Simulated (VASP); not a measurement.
# AgS (P1) in VASP: density of states with PBE

Aim: the density of states of AgS with PBE.

All numbers are computed with VASP 6.6.1; they aren't measurements. Logs are shortened: lines on timing, memory, paths and dates and some standing lists are left out, and cuts for length are marked.

### 1 Starting point

The typed cell holds 2 atoms: a = 3.938 Å, b = 3.905 Å, c = 3.887 Å, α = 59.47°, β = 59.28°, γ = 59.38°.

The cell was built by a generator and needn't be a form met in nature.

### 2 Density of states, PBE

Contents of POSCAR:

```
AgS
1.0
    0.0128740000      2.7834190000      2.7861450000
    2.7499110000      0.0265700000      2.7724490000
    2.7381380000      2.7579500000      0.0383420000
Ag S
1 1
Direct
    0.9378620000      0.0255320000      0.0641010000
    0.1753810000      0.2114690000      0.2807230000
```

Contents of INCAR.step1:

```
SYSTEM = AgS
PREC = Accurate ; ENCUT = 520
EDIFF = 1E-6 ; ISMEAR = -1
SIGMA = 0.1 ; LREAL = .False.
LASPH = .True. ; NELM = 100
ALGO = Fast ; ISIF = 2
LWAVE = .False. ; LCHARG = .True.
LMAXMIX = 4 ; GGA = PE
NBANDS = 16
```

Contents of KPOINTS.step1:

```
Automatic mesh
0
Gamma
  6 6 6
  0.5 0.5 0.5
```

Contents of INCAR.step2:

```
SYSTEM = AgS
PREC = Accurate ; ENCUT = 520
EDIFF = 1E-6 ; ISMEAR = -5
SIGMA = 0.1 ; LREAL = .False.
LASPH = .True. ; NELM = 100
ALGO = Fast ; ISIF = 2
LWAVE = .False. ; LCHARG = .False.
LMAXMIX = 4 ; GGA = PE
LORBIT = 11 ; NEDOS = 2001
ICHARG = 11
```

Contents of KPOINTS.step2:

```
Automatic mesh
0
Gamma
  9 9 9
  0 0 0
```

Potentials or basis: VASP PAW PBE potentials, release 64 (Ag, S).

Started as:

```
$ cat potpaw_PBE.64/Ag/POTCAR potpaw_PBE.64/S/POTCAR > POTCAR
$ cp INCAR.step1 INCAR
$ cp KPOINTS.step1 KPOINTS
$ mpirun -np 1 vasp_std > vasp.out
$ cp INCAR.step2 INCAR
$ cp KPOINTS.step2 KPOINTS
$ mpirun -np 1 vasp_std > vasp.out
```

OUTCAR:

```text
SYSTEM = AgS
   PREC = Accurate
   ENCUT = 520
   EDIFF = 1E-6
   ISMEAR = -5
   LREAL = .False.
   LASPH = .True.
   NELM = 100
   ISIF = 2
   GGA = PE
   LORBIT = 11
   ICHARG = 11

 ion  position               nearest neighbor table
   1  0.938  0.026  0.064-   2 2.06   2 2.46   2 2.49   2 2.60
   2  0.175  0.211  0.281-   1 2.06   1 2.46   1 2.49   1 2.60

  LATTYP: Found a triclinic cell.
 ALAT       =     3.8701594110
 B/A-ratio  =     1.0176061418
 C/A-ratio  =     0.9985897021
 COS(alpha) =     0.0009983430
 COS(beta)  =     0.4954959079
 COS(gamma) =     0.5046361152

  Lattice vectors:

 A1 = (   2.7252640000,  -0.0254690000,  -2.7478030000)
 A2 = (  -0.0128740000,  -2.7834190000,  -2.7861450000)
 A3 = (  -0.0117730000,   2.7313800000,  -2.7341070000)

Analysis of symmetry for initial positions (statically):
=====================================================================
 Subroutine PRICEL returns:
 Original cell was already a primitive cell.

 Routine SETGRP: Setting up the symmetry group for a
 triclinic supercell.

 Subroutine GETGRP returns: Found  1 space group operations
 (whereof  1 operations were pure point group operations)
 out of a pool of  2 trial point group operations.

The static configuration has the point symmetry C_1 .

Analysis of symmetry for dynamics (positions and initial velocities):
=====================================================================
 Subroutine PRICEL returns:
 Original cell was already a primitive cell.

 Routine SETGRP: Setting up the symmetry group for a
 triclinic supercell.

 Subroutine GETGRP returns: Found  1 space group operations
 (whereof  1 operations were pure point group operations)
 out of a pool of  2 trial point group operations.

The dynamic configuration has the point symmetry C_1 .

 Subroutine INISYM returns: Found  1 space group operations
 (whereof  1 operations are pure point group operations),
 and found     1 'primitive' translations

----------------------------------------------------------------------------------------

                                     Primitive cell

  volume of cell :      41.6658

  direct lattice vectors                    reciprocal lattice vectors
     0.012874000  2.783419000  2.786145000    -0.183490192  0.179665802  0.180276707
     2.749911000  0.026570000  2.772449000     0.181859831 -0.183084557  0.182065101
     2.738138000  2.757950000  0.038342000     0.183432648  0.183027013 -0.183695528

  length of vectors
     3.938297986  3.905021118  3.886535478     0.313764469  0.315817438  0.317632604

  position of ions in fractional coordinates (direct lattice)
     0.937862000  0.025532000  0.064101000
     0.175381000  0.211469000  0.280723000

  ion indices of the primitive-cell ions
   primitive index   ion index
                 1           1
                 2           2

----------------------------------------------------------------------------------------

 KPOINTS: Automatic mesh

Automatic generation of k-mesh.
 Grid dimensions read from file:
 generate k-points for:    9    9    9

 Generating k-lattice:

  Cartesian coordinates                     Fractional coordinates (reciprocal lattice)
    -0.020387799  0.019962867  0.020030745     0.111111111 -0.000000000  0.000000000
     0.020206648 -0.020342729  0.020229456     0.000000000  0.111111111 -0.000000000
     0.020381405  0.020336335 -0.020410614    -0.000000000 -0.000000000  0.111111111

  Length of vectors
     0.034862719  0.035090826  0.035292512

  Shift w.r.t. Gamma in fractional coordinates (k-lattice)
     0.000000000  0.000000000  0.000000000

 TETIRR: Found   2184 inequivalent tetrahedra from     4374

 Subroutine IBZKPT returns following result:
 ===========================================

 Found    365 irreducible k-points:

 Following reciprocal coordinates:
            Coordinates               Weight
  0.000000  0.000000  0.000000      1.000000
  0.111111 -0.000000  0.000000      2.000000
  0.222222 -0.000000 -0.000000      2.000000
  0.333333 -0.000000  0.000000      2.000000
  0.444444 -0.000000 -0.000000      2.000000
  0.000000  0.111111  0.000000      2.000000
[... 16 lines left out ...]
 -0.111111  0.222222  0.000000      2.000000
 -0.000000  0.333333  0.000000      2.000000
 [... further k-points ...]
   k-points           NKPTS =    365   k-points in BZ     NKDIM =    365   number of bands    NBANDS=     12
   number of dos      NEDOS =   2001   number of ions     NIONS =      2
   total plane-waves  NPLWV =  27000
   dimension x,y,z NGX =    30 NGY =   30 NGZ =   30
   dimension x,y,z NGXF=    60 NGYF=   60 NGZF=   60
   ions per type =               1   1
   NGX,Y,Z   is equivalent  to a cutoff of  12.66, 12.77, 12.83 a.u.
   NGXF,Y,Z  is equivalent  to a cutoff of  25.33, 25.54, 25.66 a.u.
 SYSTEM =  AgS
   PREC   = accura    normal or accurate (medium, high low for compatibility)
   ISTART =      0    job   : 0-new  1-cont  2-samecut
   ICHARG =     11    charge: 1-file 2-atom 10-const
   ISPIN  =      1    spin polarized calculation?
   LNONCOLLINEAR =      F non collinear calculations
   LSORBIT =      F    spin-orbit coupling
   LASPH  =      T    aspherical Exc in radial PAW
   ENCUT  =  520.0 eV  38.22 Ry    6.18 a.u.   7.32  7.26  7.23*2*pi/ulx,y,z
   NELM   =    100;   NELMIN=  2; NELMDL=  0     # of ELM steps
   EDIFF  = 0.1E-05   stopping-criterion for ELM
   LREAL  =      F    real-space projection
   EDIFFG = 0.1E-04   stopping-criterion for IOM
   NSW    =      0    number of steps for IOM
   IBRION =     -1    ionic relax: 0-MD 1-quasi-New 2-CG
   NFREE  =      0    steps in history (QN), initial steepest desc. (CG)
   ISIF   =      2    stress and relaxation
   ISYM   =      2    0-nonsym 1-usesym 2-fastsym
   POTIM  = 0.5000    time-step for ionic-motion
   TEBEG  =    0.0;   TEEND  =   0.0 temperature during run
   PSTRESS=    0.0 pullay stress
   NELECT =      17.0000    total number of electrons
   NUPDOWN=      -1.0000    fix difference up-down
   EMIN   =  10.00;   EMAX   =-10.00  energy-range for DOS
   EFERMI =   0.00;   METHOD = LEGACY
   ISMEAR =    -5;   SIGMA  =   0.10  broadening in eV -4-tet -1-fermi 0-gaus
   EFERMI_NEDOS =   21; number of points for ismear=-14 and -15
   IALGO  =     68    algorithm
   IMIX   =      4    mixing-type and parameters
     AMIX     =   0.40;   BMIX     =  1.00
     AMIX_MAG =   1.60;   BMIX_MAG =  1.00
  volume/ion in A,a.u.               =      20.83       140.59
  Fermi-wavevector in a.u.,A,eV,Ry     =   1.214222  2.294547 20.059543  1.474335
  Thomas-Fermi vector in A             =   2.349649
   LORBIT       =     11    0 simple, 1 ext, 2 COOP (PROOUT), +10 PAW based schemes
   GGA     = PE    functional components
   LHFCALC =     F    Hartree Fock is set to
   AEXX    =    0.0000 exact exchange contribution
   IVDW    =     0    specifies the selected vdW correction
   LEPSILON=     F    determine dielectric tensor
   LRPA    =     F    only Hartree local field effects (RPA)
 non-spin polarized calculation
 RMM-DIIS sequential band-by-band and
 Fermi weights with tetrahedron method with Bloechl corrections
  energy-cutoff  :      520.00
  volume of cell :       41.67
 maximum number of plane-waves:      1138
 NGX is ok and might be reduce to    30

 number of electron      17.0000000 magnetization

 Free energy of the ion-electron system (eV)
  ---------------------------------------------------
  ext. energy  EPLUGINS =         0.00000000
  ---------------------------------------------------
  free energy    TOTEN  =        -5.87364192 eV

  energy without entropy =       -5.87364192  energy(sigma->0) =       -5.87364192

 E-fermi :   4.7207     XC(G=0):  -9.9970

 val. band max:        4.7925050820   @ k =   0.0000  -0.3333   0.2222
 cond. band min:       4.7278710299   @ k =  -0.1111  -0.2222   0.2222
 fundamental gap:     -0.0646340521
 Fermi energy:         4.7207151863

 k-point     1 :       0.0000    0.0000    0.0000
  band No.  band energies     occupation
      1      -8.8259      2.00000
      2      -1.6794      2.00000
      3      -1.0495      2.00000
      4      -0.7117      2.00000
      5       0.5356      2.00000
      6       0.6257      2.00000
      7       5.5175      0.00000
      8       5.8196      0.00000
      9       5.9344      0.00000
     10       7.5777      0.00000
     11      12.3085      0.00000
     12      12.6720      0.00000

 k-point     2 :       0.1111   -0.0000    0.0000
  band No.  band energies     occupation
      1      -8.7562      2.00000
      2      -1.6554      2.00000
      3      -1.0286      2.00000
      4      -0.7207      2.00000
      5       0.5523      2.00000
      6       0.6163      2.00000
      7       5.0641      0.41180
      8       5.5516      0.00000
      9       5.7389      0.00000
     10       8.1660      0.00000
     11      11.9346      0.00000
     12      12.6789      0.00000

 k-point     3 :       0.2222   -0.0000   -0.0000
  band No.  band energies     occupation
      1      -8.5742      2.00000
      2      -1.5957      2.00000
      3      -0.9436      2.00000
      4      -0.7342      2.00000
      5       0.5641      2.00000
      6       0.6480      2.00000
      7       3.7185      2.04844
      8       5.3876     -0.08973
      9       5.5165      0.00000
     10       8.8877      0.00000
     11      11.7192      0.00000
     12      12.6695      0.00000
[... 286 lines left out ...]
 k-point    23 :      -0.1111    0.2222    0.0000
  band No.  band energies     occupation
      1      -8.4842      2.00000
      2      -1.5229      2.00000
      3      -1.0472      2.00000
      4      -0.7000      2.00000
      5       0.5361      2.00000
      6       0.7761      2.00000
      7       3.3630      2.00000
      8       4.9563      0.30534
      9       5.5561      0.00000
     10       9.3653      0.00000
     11      11.6208      0.00000
     12      12.3186      0.00000

 k-point    24 :      -0.0000    0.3333    0.0000
  band No.  band energies     occupation
      1      -8.4015      2.00000
      2      -1.4615      2.00000
      3      -1.1038      2.00000
      4      -0.4970      2.00000
      5       0.5233      2.00000
      6       0.7928      2.00000
      7       2.5029      2.00000
      8       5.1862     -0.20071
      9       5.6370      0.00000
     10       8.9676      0.00000
     11      12.2026      0.00000
     12      12.3297      0.00000

 [... further k-points ...]

------------------------ aborting loop because EDIFF is reached ----------------------------------------

  FORCE on cell =-STRESS in cart. coord.  units (eV):
  Direction    XX          YY          ZZ          XY          YZ          ZX
  --------------------------------------------------------------------------------------
  -------------------------------------------------------------------------------------
  Total        3.2629337      4.1082028      3.6825899      3.1746009      3.4649096      2.6764876
  in kB      125.4699125    157.9731321    141.6069935    122.0732431    133.2365134    102.9192434
  external PRESSURE =     141.6833460 kB  Pullay stress =       0.0000000 kB

 VOLUME and BASIS-vectors are now :
 -----------------------------------------------------------------------------
  energy-cutoff  :      520.00
  volume of cell :       41.67
      direct lattice vectors                 reciprocal lattice vectors
     0.012874000  2.783419000  2.786145000    -0.183490192  0.179665802  0.180276707
     2.749911000  0.026570000  2.772449000     0.181859831 -0.183084557  0.182065101
     2.738138000  2.757950000  0.038342000     0.183432648  0.183027013 -0.183695528

 POSITION                                       TOTAL-FORCE (eV/Angst)
 -----------------------------------------------------------------------------------
      0.25780      2.78793      2.68626        -2.595992     -2.569179     -2.638511
      1.35244      1.26800      1.08569         2.595992      2.569179      2.638511
 -----------------------------------------------------------------------------------
    total drift:                               -0.001613      0.000521     -0.000962

  FREE ENERGIE OF THE ION-ELECTRON SYSTEM (eV)
  ---------------------------------------------------
  free  energy   TOTEN  =        -5.8736419173 eV

  energy  without entropy=       -5.8736419173  energy(sigma->0) =       -5.87364192

 total charge

# of ion       s       p       d       tot
------------------------------------------
    1        0.475   0.457   9.140  10.072
    2        1.347   2.343   0.000   3.690
--------------------------------------------------
tot          1.822   2.800   9.140  13.762
```

Run time: 74 s. Hardware: 1 thread of Intel Xeon 6975P-C (Granite Rapids), shared host; peak memory 0.32 GiB.

Results:

```yaml
Valence_electrons_inside_the_program's_atomic_spheres: Ag 10.07; S 3.69
```

States per cell in windows of 1 eV (zero at the Fermi level; states under -8 eV left out):
| from (eV) | total | Ag1_d | S2_p | Ag1_p | Ag1_s | S2_s | S2_d |
| --- | --- | --- | --- | --- | --- | --- | --- |
| -8.0 | 0.00 | 0.00 | 0.00 | 0.00 | 0.00 | 0.00 | 0.00 |
| -7.0 | 1.31 | 0.77 | 0.27 | 0.02 | 0.05 | 0.01 | 0.00 |
| -6.0 | 3.28 | 2.00 | 0.54 | 0.04 | 0.07 | 0.01 | 0.00 |
| -5.0 | 3.80 | 3.10 | 0.18 | 0.02 | 0.03 | 0.01 | 0.00 |
| -4.0 | 2.11 | 1.60 | 0.12 | 0.03 | 0.06 | 0.02 | 0.00 |
| -3.0 | 1.08 | 0.46 | 0.20 | 0.04 | 0.09 | 0.02 | 0.00 |
| -2.0 | 1.55 | 0.48 | 0.44 | 0.11 | 0.06 | 0.02 | 0.00 |
| -1.0 | 1.75 | 0.50 | 0.58 | 0.13 | 0.04 | 0.01 | 0.00 |
| 0.0 | 0.99 | 0.28 | 0.38 | 0.05 | 0.02 | 0.01 | 0.00 |
| 1.0 | 0.02 | 0.01 | 0.01 | 0.00 | 0.00 | 0.00 | 0.00 |
| 2.0 | 0.00 | 0.00 | 0.00 | 0.00 | 0.00 | 0.00 | 0.00 |
| 3.0 | 0.06 | 0.00 | 0.01 | 0.00 | 0.01 | 0.01 | 0.00 |
| 4.0 | 0.64 | 0.03 | 0.06 | 0.06 | 0.07 | 0.06 | 0.00 |
| 5.0 | 1.22 | 0.07 | 0.10 | 0.13 | 0.13 | 0.07 | 0.00 |
| 6.0 | 1.57 | 0.08 | 0.20 | 0.15 | 0.21 | 0.01 | 0.00 |
| 7.0 | 0.87 | 0.04 | 0.08 | 0.15 | 0.03 | 0.00 | 0.00 |

Caveat: tetrahedron occupations give inexact forces and stress in metals.
